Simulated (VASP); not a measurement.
A convergence study with VASP on Mg2Si (antifluorite): a few settings are varied, all else stays as given below, so the limit is that of these other settings. The cell's lengths are 1 % over those of the tabulated start and one atom is moved, so it is off equilibrium.

```xyz
3
Lattice="0.0000 3.2067 3.2067 3.2067 0.0000 3.2067 3.2067 3.2067 0.0000" Properties=species:S:1:pos:R:3 pbc="T T T"
Mg     1.6034     1.6034     1.6034
Mg     4.8101     4.8101     4.8101
Si     0.0606     0.0000     0.0000
```

Method: LDA (Ceperley-Alder, Perdew-Zunger), VASP's LDA PAW potentials (set 64) (plane waves; VASP). The last row used: ADDGRID = .TRUE., 500 eV cut-off, 7×7×7 Γ-centred mesh, Gaussian smearing of 0.050 eV, potentials Mg Si.

Gaps are read on the run's mesh, which can miss a band edge.

```json
[
 {"setting": "ADDGRID = unset, ENCUT = 200, PREC = Low", "E (eV/atom)": "-3.3461", "pressure (GPa)": "-3.98", "gap on the mesh (eV)": "0.324", "plane waves": "436"},
 {"setting": "ADDGRID = unset, ENCUT = 200, PREC = Normal", "E (eV/atom)": "-3.3461", "pressure (GPa)": "-3.98", "gap on the mesh (eV)": "0.324", "plane waves": "436"},
 {"setting": "ADDGRID = .TRUE., ENCUT = 200, PREC = Normal", "E (eV/atom)": "-3.3461", "pressure (GPa)": "-3.98", "gap on the mesh (eV)": "0.324", "plane waves": "436"},
 {"setting": "ADDGRID = unset, ENCUT = 200, PREC = Accurate", "E (eV/atom)": "-3.3461", "pressure (GPa)": "-3.98", "gap on the mesh (eV)": "0.324", "plane waves": "436"},
 {"setting": "ADDGRID = .TRUE., ENCUT = 200, PREC = Accurate", "E (eV/atom)": "-3.3461", "pressure (GPa)": "-3.98", "gap on the mesh (eV)": "0.324", "plane waves": "436"},
 {"setting": "ADDGRID = unset, ENCUT = 300, PREC = Low", "E (eV/atom)": "-3.3498", "pressure (GPa)": "-3.96", "gap on the mesh (eV)": "0.320", "plane waves": "791"},
 {"setting": "ADDGRID = unset, ENCUT = 300, PREC = Normal", "E (eV/atom)": "-3.3498", "pressure (GPa)": "-3.96", "gap on the mesh (eV)": "0.320", "plane waves": "791"},
 {"setting": "ADDGRID = .TRUE., ENCUT = 300, PREC = Normal", "E (eV/atom)": "-3.3498", "pressure (GPa)": "-3.96", "gap on the mesh (eV)": "0.320", "plane waves": "791"},
 {"setting": "ADDGRID = unset, ENCUT = 300, PREC = Accurate", "E (eV/atom)": "-3.3498", "pressure (GPa)": "-3.96", "gap on the mesh (eV)": "0.320", "plane waves": "791"},
 {"setting": "ADDGRID = .TRUE., ENCUT = 300, PREC = Accurate", "E (eV/atom)": "-3.3498", "pressure (GPa)": "-3.96", "gap on the mesh (eV)": "0.320", "plane waves": "791"},
 {"setting": "ADDGRID = unset, ENCUT = 400, PREC = Low", "E (eV/atom)": "-3.3504", "pressure (GPa)": "-3.93", "gap on the mesh (eV)": "0.319", "plane waves": "1243"},
 {"setting": "ADDGRID = unset, ENCUT = 400, PREC = Normal", "E (eV/atom)": "-3.3504", "pressure (GPa)": "-3.93", "gap on the mesh (eV)": "0.319", "plane waves": "1243"},
 {"setting": "ADDGRID = .TRUE., ENCUT = 400, PREC = Normal", "E (eV/atom)": "-3.3504", "pressure (GPa)": "-3.93", "gap on the mesh (eV)": "0.319", "plane waves": "1243"},
 {"setting": "ADDGRID = unset, ENCUT = 400, PREC = Accurate", "E (eV/atom)": "-3.3504", "pressure (GPa)": "-3.93", "gap on the mesh (eV)": "0.319", "plane waves": "1243"},
 {"setting": "ADDGRID = .TRUE., ENCUT = 400, PREC = Accurate", "E (eV/atom)": "-3.3504", "pressure (GPa)": "-3.93", "gap on the mesh (eV)": "0.319", "plane waves": "1243"},
 {"setting": "ADDGRID = unset, ENCUT = 500, PREC = Low", "E (eV/atom)": "-3.3504", "pressure (GPa)": "-3.93", "gap on the mesh (eV)": "0.319", "plane waves": "1691"},
 {"setting": "ADDGRID = unset, ENCUT = 500, PREC = Normal", "E (eV/atom)": "-3.3504", "pressure (GPa)": "-3.93", "gap on the mesh (eV)": "0.319", "plane waves": "1691"},
 {"setting": "ADDGRID = .TRUE., ENCUT = 500, PREC = Normal", "E (eV/atom)": "-3.3504", "pressure (GPa)": "-3.93", "gap on the mesh (eV)": "0.319", "plane waves": "1691"},
 {"setting": "ADDGRID = unset, ENCUT = 500, PREC = Accurate", "E (eV/atom)": "-3.3504", "pressure (GPa)": "-3.93", "gap on the mesh (eV)": "0.319", "plane waves": "1691"},
 {"setting": "ADDGRID = .TRUE., ENCUT = 500, PREC = Accurate", "E (eV/atom)": "-3.3504", "pressure (GPa)": "-3.93", "gap on the mesh (eV)": "0.319", "plane waves": "1691"}
]
```

Left out are rungs that failed or repeat a setting and relaxations that didn't move; long series are thinned to 24 rows.

The compound is Mg2Si in the antifluorite structure. The cell was not relaxed at this level, it is distorted from the ideal structure.
